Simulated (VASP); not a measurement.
# A VASP study of Cs2LiP (revPBE + D3(BJ)): structure first, properties next, part 4 of 5

What structure does Cs2LiP take at this level, and what are its properties? The cell is generated by rule, not measured, and may not be a known phase. The atoms of the start are displaced at random from the sites of a Cmmm cell.

VASP 6.6.1, plane waves and PAW; the level of theory is named at each step.

So far, gap on the k-mesh (eV): step 4 (second relaxation) 0.856; step 5 (density, ELF and potential (revPBE + D3(BJ))) 0.856.

## Step 7: Density of states (revPBE + D3(BJ))

Level of this step: revPBE with D3(BJ); plane waves and PAW (Cs_sv, Li_sv, P); invented cell (VASP).

Here the states are counted by energy and projected on the atoms. The mesh is finer than in the run before.

INCAR

```
SYSTEM = Cs2LiP
PREC = Accurate
ENCUT = 650
EDIFF = 1E-06
NELM = 100
ISMEAR = -5
SIGMA = 0.05
LREAL = .FALSE.
ALGO = Normal
GGA = RE
IVDW = 12
NBANDS = 27
LORBIT = 11
LWAVE = .FALSE.
LCHARG = .FALSE.
KPAR = 2
NEDOS = 2001
```

POSCAR

```
Cs2LiP
1.0
    4.1044531854     -4.3064394911      1.2268414110
    3.3664888358      3.2037219930      0.0582207037
    1.2816001304     -1.4214227380      5.7819633365
Cs Li P
2 1 1
Direct
    0.0847142068      0.1322068170      0.0841663233
    0.4177081829      0.6139060970      0.4175290673
    0.7515536250      0.8772127099      0.7506768217
    0.7507589851      0.3769113760      0.7509927879
```

KPOINTS

```
Automatic mesh
0
Gamma
6 6 6
0 0 0
```

PAW data sets: Cs_sv, Li_sv and P (PBE family, release 64).

Run with:

```
> mpirun -np 2 vasp_std
```

The log of the run:

```text
[... set-up lines as in an earlier step ...]
 entering main loop
       N       E                     dE             d eps       ncg     rms          rms(c)
DAV:   1     0.169384950235E+03    0.16938E+03   -0.11260E+04  6048   0.967E+02
DAV:   2     0.694121973125E+01   -0.16244E+03   -0.15391E+03  7493   0.180E+02
DAV:   3    -0.113156906751E+02   -0.18257E+02   -0.18161E+02  9640   0.569E+01
DAV:   4    -0.122155344247E+02   -0.89984E+00   -0.89377E+00  9396   0.101E+01
DAV:   5    -0.122630275045E+02   -0.47493E-01   -0.47490E-01  8552   0.162E+00    0.510E+00
DAV:   6    -0.982651347582E+01    0.24365E+01   -0.42159E+00  7344   0.514E+00    0.266E+00
DAV:   7    -0.962773649213E+01    0.19878E+00   -0.13218E+00  8085   0.318E+00    0.165E+00
DAV:   8    -0.962914284377E+01   -0.14064E-02   -0.35380E-01  7619   0.155E+00    0.604E-01
DAV:   9    -0.960257724488E+01    0.26566E-01   -0.18040E-01  8214   0.119E+00    0.508E-01
DAV:  10    -0.960116982124E+01    0.14074E-02   -0.18154E-02  7492   0.462E-01    0.163E-01
DAV:  11    -0.960295954757E+01   -0.17897E-02   -0.74720E-03  7291   0.262E-01    0.102E-01
DAV:  12    -0.960237325128E+01    0.58630E-03   -0.41755E-03  7779   0.193E-01    0.805E-02
DAV:  13    -0.960236141400E+01    0.11837E-04   -0.49423E-04  7126   0.703E-02    0.124E-02
DAV:  14    -0.960236619229E+01   -0.47783E-05   -0.45039E-05  7544   0.223E-02    0.823E-03
DAV:  15    -0.960236536091E+01    0.83138E-06   -0.11603E-05  6996   0.105E-02    0.573E-03
DAV:  16    -0.960236531274E+01    0.48167E-07   -0.10693E-06  6093   0.449E-03
   1 F= -.11036202E+02 E0= -.11036202E+02  d E =0.000000E+00
```

Wall time 2.9 min (2 MPI ranks of Intel Xeon 6975P-C (Granite Rapids), shared host); peak memory 1.4 GiB; 5.7 min of CPU time.

Parts of OUTCAR (step 7):

```text
   k-points           NKPTS =    112   k-points in BZ     NKDIM =    112   number of bands    NBANDS=     27

   NELECT =      26.0000    total number of electrons

 E-fermi :   1.9722

 k-point     1 :       0.0000    0.0000    0.0000
  band No.  band energies     occupation
    ...
      9      -7.1026      2.00000
     10      -5.8331      2.00000
     11       1.1318      2.00000
     12       1.3471      2.00000
     13       1.3534      2.00000
     14       2.8252      0.00000
     15       4.2367      0.00000
     16       6.0726      0.00000
     17       6.0826      0.00000
     18       6.2884      0.00000
    ...

 Edisp (eV)   -1.43384

  Total      -0.00808     0.00643    -0.02718    -0.02278    -0.01277    -0.00308
  in kB      -0.08689     0.06915    -0.29233    -0.24499    -0.13735    -0.03316
  external pressure =       -0.10 kB  Pullay stress =        0.00 kB

 POSITION                                       TOTAL-FORCE (eV/Angst)
 -----------------------------------------------------------------------------------
      0.90065     -0.06090      0.59827        -0.002331     -0.001577      0.001684
      4.31628     -0.42554      2.96234         0.006778      0.006750     -0.001993
      6.99991     -1.49320      5.31349        -0.009243     -0.004535      0.000675
      5.31280     -3.09306      5.28522         0.004796     -0.000638     -0.000365
 -----------------------------------------------------------------------------------
    total drift:                                0.000116     -0.000197      0.000117

  FREE ENERGIE OF THE ION-ELECTRON SYSTEM (eV)
  ---------------------------------------------------
  free  energy   TOTEN  =       -11.0362017292 eV

  energy  without entropy=      -11.0362017292  energy(sigma->0) =      -11.03620173

[... 6 parts as in an earlier step ...]

[... 10 further parts left out ...]
```

Numbers from this step:

```yaml
scf_cycles: 16
irreducible_k_points: 112
free_energy_toten: -11.04 eV
fermi_energy: 1.972 eV
pressure: -0.01034 GPa
gap_on_the_k_mesh: 0.8574 eV
least_direct_gap_on_the_k_mesh: 1.472 eV
```

The density of states has structure finer than the step of the table below, so its rows give means over 0.5 eV, whole bins alone (the curve runs from -12.0 to 4.53 eV). Peaks (eV: height): total -9.82: 14.9, -9.46: 13.9, -9.29: 15.9, -9.11: 23.4; P p -0.91: 1.40, -0.64: 1.42, -0.28: 2.58; Cs d 3.02: 0.735, 3.55: 1.23, 3.82: 1.82, 4.09: 1.72; Cs p -9.82: 10.3, -9.46: 10.5, -9.29: 12.3, -9.11: 18.6; P s -7.50: 4.45.

States under -12.0 eV and over 4.5 eV are left out. Table of density of states by energy, zero at the valence-band top; means over each step; values in states/eV/cell:

| energy (eV) | total | P p | Cs d | Cs p | P s |
| --- | --- | --- | --- | --- | --- |
| -10.5 | 0 | 0 | 0 | 0 | 0 |
| -10.0 | 3.73 | 0.00112 | 5.6e-4 | 2.60 | 0.0648 |
| -9.5 | 11.2 | 0.00531 | 0.00236 | 8.36 | 0.0765 |
| -9.0 | 9.09 | 0.00295 | 0.00145 | 7.19 | 0.0280 |
| -8.5 | 0 | 0 | 0 | 0 | 0 |
| -8.0 | 0.129 | 4.0e-6 | 9.8e-5 | 0.00861 | 0.0622 |
| -7.5 | 3.88 | 8.5e-5 | 0.00517 | 0.410 | 1.82 |
| -7.0 | 0 | 0 | 0 | 0 | 0 |
| -6.5 | 0 | 0 | 0 | 0 | 0 |
| -6.0 | 0 | 0 | 0 | 0 | 0 |
| -5.5 | 0 | 0 | 0 | 0 | 0 |
| -5.0 | 0 | 0 | 0 | 0 | 0 |
| -4.5 | 0 | 0 | 0 | 0 | 0 |
| -4.0 | 0 | 0 | 0 | 0 | 0 |
| -3.5 | 0 | 0 | 0 | 0 | 0 |
| -3.0 | 0 | 0 | 0 | 0 | 0 |
| -2.5 | 0 | 0 | 0 | 0 | 0 |
| -2.0 | 0 | 0 | 0 | 0 | 0 |
| -1.5 | 0.134 | 0.0289 | 0.00152 | 0.00208 | 6.6e-5 |
| -1.0 | 3.92 | 0.884 | 0.0455 | 0.0522 | 0.00359 |
| -0.5 | 5.90 | 1.46 | 0.110 | 0.160 | 7.7e-4 |
| 0.0 | 2.06 | 0.532 | 0.0461 | 0.0616 | 3.8e-5 |
| 0.5 | 0 | 0 | 0 | 0 | 0 |
| 1.0 | 0.0176 | 5.4e-4 | 1.7e-4 | 3.2e-4 | 9.8e-4 |
| 1.5 | 0.352 | 0.00817 | 0.0282 | 0.00726 | 0.00864 |
| 2.0 | 4.26 | 0.0899 | 0.462 | 0.125 | 0.0257 |
| 2.5 | 3.44 | 0.134 | 0.339 | 0.122 | 0.0210 |
| 3.0 | 3.50 | 0.136 | 0.516 | 0.0683 | 0.0474 |
| 3.5 | 5.05 | 0.166 | 0.914 | 0.125 | 0.0215 |
| 4.0 | 6.61 | 0.162 | 1.36 | 0.216 | 0.0281 |

The gap on this mesh is 0.86 eV.

## Step 8: Bands along the symmetry lines (r2SCAN)

This step: r2SCAN; plane waves and PAW (Cs_sv, Li_sv, P); invented cell (VASP 6.6.1).

The mesh alone shows little of the dispersion and can miss band extrema, so KPOINTS_OPT adds a path through the symmetry points after the self-consistent cycle. r2SCAN adds the kinetic-energy density, costs more than a GGA and is run with LASPH.

INCAR

```
SYSTEM = Cs2LiP
PREC = Accurate
ENCUT = 650
EDIFF = 1E-06
NELM = 100
ISMEAR = 0
SIGMA = 0.05
LREAL = .FALSE.
ALGO = Normal
METAGGA = R2SCAN
LASPH = .TRUE.
NBANDS = 27
LORBIT = 11
LWAVE = .FALSE.
LCHARG = .FALSE.
KPAR = 2
```

POSCAR is that of step 7.

KPOINTS

```
Automatic mesh
0
Gamma
4 4 4
0 0 0
```

KPOINTS_OPT

```
Line mode
16
Line-mode
Reciprocal
  0.00000000   0.50000000   0.00000000 X
  0.00000000   0.00000000   0.00000000 GAMMA

  0.00000000   0.00000000   0.00000000 GAMMA
  0.00000000   0.00000000   0.50000000 Y

  0.00000000   0.50000000   0.50000000 L
  0.00000000   0.00000000   0.00000000 GAMMA

  0.00000000   0.00000000   0.00000000 GAMMA
  0.50000000   0.00000000   0.00000000 Z

  0.50000000   0.50000000   0.00000000 N
  0.00000000   0.00000000   0.00000000 GAMMA

  0.00000000   0.00000000   0.00000000 GAMMA
  0.50000000   0.00000000   0.50000000 M

  0.50000000   0.50000000   0.50000000 R
  0.00000000   0.00000000   0.00000000 GAMMA
```

Run with:

```
> mpirun -np 2 vasp_std
```

The log of the run:

```text
[banner, memory and clock lines left out]
running    2 mpi-ranks, on    1 nodes
 distrk:  each k-point on    1 cores,    2 groups
 distr:  one band on    1 cores,    1 groups

 POSCAR found type information on POSCAR CsLiP
 POSCAR found :  3 types and       4 ions
 [... a notice as in an earlier step ...]

 LDA part: xc-table for (None), standard interpolation
 POSCAR, INCAR and KPOINTS ok, starting setup
 FFT: planning ... GRIDC
 FFT: planning ... GRID_SOFT
 FFT: planning ... GRID
 WAVECAR not read
 entering main loop
       N       E                     dE             d eps       ncg     rms          rms(c)
DAV:   1     0.113510234304E+03    0.11351E+03   -0.11626E+04  1944   0.997E+02
DAV:   2    -0.513653614588E+02   -0.16488E+03   -0.15593E+03  2402   0.185E+02
DAV:   3    -0.700566437654E+02   -0.18691E+02   -0.18590E+02  3082   0.584E+01
DAV:   4    -0.710230765870E+02   -0.96643E+00   -0.95884E+00  3061   0.103E+01
DAV:   5    -0.710724325746E+02   -0.49356E-01   -0.49353E-01  2696   0.168E+00    0.494E+00
DAV:   6    -0.635097624545E+02    0.75627E+01   -0.26983E+00  2595   0.635E+00    0.308E+00
DAV:   7    -0.632744641163E+02    0.23530E+00   -0.24097E+00  2775   0.476E+00    0.175E+00
DAV:   8    -0.633828035690E+02   -0.10834E+00   -0.90027E-01  2375   0.270E+00    0.120E+00
DAV:   9    -0.632805987166E+02    0.10220E+00   -0.19258E-01  2537   0.158E+00    0.534E-01
DAV:  10    -0.632754779192E+02    0.51208E-02   -0.87508E-02  2418   0.745E-01    0.306E-01
DAV:  11    -0.632791679929E+02   -0.36901E-02   -0.35521E-02  2410   0.538E-01    0.217E-01
DAV:  12    -0.632756866149E+02    0.34814E-02   -0.11513E-02  2416   0.328E-01    0.243E-02
DAV:  13    -0.632756975326E+02   -0.10918E-04   -0.74215E-04  2273   0.952E-02    0.444E-02
DAV:  14    -0.632756160628E+02    0.81470E-04   -0.66554E-05  2466   0.331E-02    0.191E-02
DAV:  15    -0.632756497914E+02   -0.33729E-04   -0.82578E-06  2386   0.114E-02    0.354E-03
DAV:  16    -0.632756532232E+02   -0.34318E-05   -0.10247E-06  1855   0.357E-03    0.170E-03
DAV:  17    -0.632756528168E+02    0.40637E-06   -0.81186E-08  1194   0.134E-03
   1 F= -.63275653E+02 E0= -.63275653E+02  d E =-.687187E-17
 Start KPOINTS_OPT (optional k-point list driver)
k-point batch [1-36\112]
       N       E                     dE             ncg
DAV:   1    -0.320190203544E+04   -0.15359E+05     1944
DAV:   2    -0.925281235729E+04   -0.60509E+04     2348
DAV:   3    -0.992568356375E+04   -0.67287E+03     2927
DAV:   4    -0.997074353189E+04   -0.45060E+02     3192
DAV:   5    -0.997264574828E+04   -0.19022E+01     2586
DAV:   6    -0.997267466863E+04   -0.28920E-01     2704
DAV:   7    -0.997267538665E+04   -0.71802E-03     2594
DAV:   8    -0.997267539858E+04   -0.11928E-04     2677
DAV:   9    -0.997267539884E+04   -0.25780E-06     1764
[...]
k-point batch [109-112\112]
       N       E                     dE             ncg
DAV:   1     0.112991460570E+05   -0.54536E+03      216
DAV:   2     0.106307880593E+05   -0.66836E+03      268
DAV:   3     0.105571145347E+05   -0.73674E+02      320
DAV:   4     0.105514251584E+05   -0.56894E+01      376
DAV:   5     0.105512728668E+05   -0.15229E+00      263
DAV:   6     0.105512690572E+05   -0.38096E-02      288
DAV:   7     0.105512690117E+05   -0.45521E-04      281
DAV:   8     0.105512690104E+05   -0.13006E-05      272
DAV:   9     0.105512690104E+05   -0.14315E-07      199
```

Run time: 12 min. Hardware: 2 MPI ranks; peak memory 0.98 GiB; 23 min of CPU time.

Parts of OUTCAR (step 8):

```text
   NELECT =      26.0000    total number of electrons

 E-fermi :   2.0646

 k-point     1 :       0.0000    0.0000    0.0000
  band No.  band energies     occupation
    ...
      9      -7.6476      2.00000
     10      -6.3609      2.00000
     11       0.8896      2.00000
     12       1.1435      2.00000
     13       1.1501      2.00000
     14       2.8902      0.00000
     15       4.1714      0.00000
     16       6.1296      0.00000
     17       6.1409      0.00000
     18       6.4003      0.00000
    ...

  Total        0.3826126      0.3794232      0.3338318     -0.0076883     -0.0123266      0.0024612
  in kB        4.1151516      4.0808478      3.5904938     -0.0826908     -0.1325771      0.0264714
  external PRESSURE =       3.9288311 kB  Pullay stress =       0.0000000 kB

 POSITION                                       TOTAL-FORCE (eV/Angst)
 -----------------------------------------------------------------------------------
      0.90065     -0.06090      0.59827        -0.000555     -0.005267      0.004158
      4.31628     -0.42554      2.96234         0.017186      0.011243     -0.001746
      6.99991     -1.49320      5.31349        -0.025666     -0.003023     -0.003295
      5.31280     -3.09306      5.28522         0.009035     -0.002954      0.000883
 -----------------------------------------------------------------------------------
    total drift:                               -0.024253     -0.001338     -0.005360

  FREE ENERGIE OF THE ION-ELECTRON SYSTEM (eV)
  ---------------------------------------------------
  free  energy   TOTEN  =       -63.2756528168 eV

  energy  without entropy=      -63.2756528168  energy(sigma->0) =      -63.27565282

[... 8 parts as in an earlier step ...]

[... 9 further parts left out ...]
```

This step gave:

```
SCF cycles                        : 17
irreducible k-points              : 36
free energy (TOTEN)               : -63.2757 eV
Fermi energy                      : 2.065 eV
pressure                          : 0.3929 GPa
least gap on mesh and path        : 1.111 eV
least direct gap on mesh and path : 1.740 eV
```

The electronic bands at the labelled points (eV, zero at the valence-band top; v1 is the highest filled band, c1 the lowest empty one):

| point | v4 | v3 | v2 | v1 | c1 | c2 | c3 | c4 |
| --- | --- | --- | --- | --- | --- | --- | --- | --- |
| X | -8.07 | -1.28 | -0.42 | -0.41 | 1.82 | 1.83 | 4.05 | 4.16 |
| 0.53 of the way | -8.10 | -1.10 | -0.56 | -0.55 | 2.13 | 2.79 | 2.80 | 3.23 |
| Γ | -8.14 | -0.89 | -0.64 | -0.63 | 1.11 | 2.39 | 4.35 | 4.36 |
| 0.53 of the way | -7.91 | -0.95 | -0.75 | -0.44 | 2.02 | 2.13 | 3.59 | 3.99 |
| Y | -7.80 | -0.96 | -0.60 | -0.27 | 1.73 | 2.68 | 3.22 | 3.86 |
| jump to L | -7.89 | -1.19 | -0.14 | 0.00 | 2.11 | 2.65 | 3.74 | 3.88 |
| 0.53 of the way | -7.98 | -1.00 | -0.63 | -0.34 | 2.38 | 2.72 | 2.76 | 3.78 |
| Γ | -8.14 | -0.89 | -0.64 | -0.63 | 1.11 | 2.39 | 4.35 | 4.36 |
| 0.53 of the way | -7.91 | -0.95 | -0.74 | -0.44 | 2.02 | 2.14 | 3.59 | 3.99 |
| Z | -7.80 | -0.95 | -0.60 | -0.27 | 1.73 | 2.67 | 3.23 | 3.86 |
| jump to N | -7.88 | -1.19 | -0.14 | 0.00 | 2.11 | 2.64 | 3.75 | 3.89 |
| 0.47 of the way | -7.97 | -1.03 | -0.55 | -0.28 | 2.37 | 2.59 | 3.00 | 3.78 |
| Γ | -8.14 | -0.89 | -0.64 | -0.63 | 1.11 | 2.39 | 4.35 | 4.36 |
| 0.47 of the way | -7.94 | -0.93 | -0.77 | -0.48 | 1.96 | 2.09 | 3.71 | 4.04 |
| M | -7.80 | -0.95 | -0.60 | -0.27 | 1.74 | 2.67 | 3.24 | 3.85 |
| jump to R | -7.88 | -1.19 | -0.14 | 0.00 | 2.10 | 2.65 | 3.76 | 3.91 |
| 0.53 of the way | -7.95 | -1.08 | -0.56 | -0.43 | 2.42 | 2.73 | 3.18 | 3.45 |
| Γ | -8.14 | -0.89 | -0.64 | -0.63 | 1.11 | 2.39 | 4.35 | 4.36 |

Of the projections kept (Cs, Li, P), the largest for each band there; the rest of the weight can lie on other orbitals:

| point | v4 | v3 | v2 | v1 | c1 | c2 | c3 | c4 |
| --- | --- | --- | --- | --- | --- | --- | --- | --- |
| X | P 0.90 | P 0.74 | P 0.83 | P 0.83 | Cs 0.94 | Cs 0.94 | Cs 0.76 | Cs 0.72 |
| Γ | P 0.94 | P 0.88 | P 0.77 | P 0.77 | Cs 0.59 | Cs 0.73 | Cs 1.00 | Cs 1.00 |
| Y | P 0.77 | P 0.79 | P 0.89 | P 0.81 | Cs 1.00 | Cs 0.64 | Cs 0.66 | Cs 0.93 |
| L | P 0.78 | P 0.74 | P 0.83 | P 0.84 | Cs 0.89 | Cs 0.94 | Cs 0.74 | Cs 0.94 |
| Γ | P 0.94 | P 0.88 | P 0.77 | P 0.77 | Cs 0.59 | Cs 0.73 | Cs 1.00 | Cs 1.00 |
| Z | P 0.77 | P 0.79 | P 0.89 | P 0.81 | Cs 1.00 | Cs 0.64 | Cs 0.66 | Cs 0.93 |

The gap moves by +0.26 eV against revPBE with D3(BJ).

On this path the gap is indirect, 1.11 eV, with the valence top at L and the conduction bottom at Γ. The least direct gap is 1.74 eV.

(Part 4 of 5 ends here.)

[Lines on the potential files, build, host, timing and source positions are cut from VASP's logs without a mark.]

[Logs are printed without paths, hosts, clocks, repeated set-up lines and the standing remarks that a program may print on its own settings, such as how far it seeks lower states.]

[Hosts, paths, dates, database ids (printed as entryN), source tags and the programs' standing remarks are cut or masked in the printed files.]

[A measured line is paired with the nearest computed mode of its activity, which favours agreement.]

[In band tables of VASP the shares of atoms and orbitals are scaled to a sum of 1 inside the atoms' spheres.]
